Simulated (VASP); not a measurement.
CrO2 (rutile) is relaxed at rising pressure, each step from the one before. Symmetry mostly holds the structure type, and other phases were not tried. The k-mesh is the same at every pressure.

Here is the system:

```cif
data_Cr2O4
_chemical_formula_sum 'Cr2 O4'
_space_group_name_H-M_alt 'P 1'
_space_group_IT_number 1
_cell_length_a 4.39033
_cell_length_b 4.39033
_cell_length_c 2.89108
_cell_angle_alpha 90.000
_cell_angle_beta 90.000
_cell_angle_gamma 90.000
loop_
_space_group_symop_operation_xyz
  'x, y, z'
loop_
_atom_site_label
_atom_site_type_symbol
_atom_site_fract_x
_atom_site_fract_y
_atom_site_fract_z
_atom_site_occupancy
Cr1 Cr 0.00000 0.00000 0.00000 1
Cr2 Cr 0.50000 0.50000 0.50000 1
O1 O 0.30336 0.30336 0.00000 1
O2 O 0.80336 0.19664 0.50000 1
O3 O 0.19664 0.80336 0.50000 1
O4 O 0.69664 0.69664 0.00000 1
```
Starting moments (μB, in the order of the record's atoms Cr Cr O O O O): 2.1 2.1 -0.1 -0.1 -0.1 -0.1.

Level of theory: PBEsol GGA, VASP's PBE PAW potentials (set 64) (plane waves; VASP). Settings: 620 eV cut-off, 7×7×11 Γ-centred mesh, first-order Methfessel-Paxton smearing of 0.10 eV, potentials Cr_pv O.

```tsv
P (GPa)	V (Å³/atom)	H − H(0) (eV/atom)	space group	gap on the mesh (eV)	k-mesh
0	9.29	0.000	P4_2/mnm	0.00	7×7×11
5	9.12	0.288	P4_2/mnm	0.00	7×7×11
10	[?]	[?]	P4_2/mnm	0.00	7×7×11
20	[?]	[?]	P4_2/mnm	0.00	7×7×11
30	8.46	1.658	P4_2/mnm	0.00	7×7×11
45	8.17	2.438	P4_2/mnm	0.00	7×7×11
```

Task: Fill in the missing entries.

Result: 
- 10, V (Å³/atom): 8.96
- 10, H − H(0) (eV/atom): 0.571
- 20, V (Å³/atom): 8.69
- 20, H − H(0) (eV/atom): 1.122

Pressures at which the relaxation failed are left out.

The compound is CrO2 in the rutile structure. The spin order is the one that the start imposed; others were not tried in this run.
